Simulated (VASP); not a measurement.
Energy against volume of HgS (zinc blende). Method: PBE0 hybrid, VASP's PBE PAW potentials (set 64) (plane waves; VASP). Settings: 520 eV cut-off, 6×6×6 Γ-centred mesh, Gaussian smearing of 0.050 eV, potentials Hg S.

| V (Å³/atom) | E (eV/atom) |
|---|---|
| 24.577 | -3.19452 |
| 25.387 | -3.20864 |
| 26.197 | -3.21174 |
| 27.007 | -3.20568 |

**Question.** Fit these four points and predict the energy of the run at 27.818 Å³/atom.

**Answer.** A cubic in V^(−2/3), the third-order Birch-Murnaghan form, passes through the four points with V0 = 26.04 Å³/atom and B0 = 60 GPa, and gives -3.1920 eV/atom there. The run gave -3.1920 eV/atom, +0.0 meV/atom from the fit; all five points give B0 = 60 GPa.

The compound is HgS in the zinc blende structure, metacinnabar; cinnabar is the stable form. It was relaxed first. The cell's shape comes from a PBE relaxation.
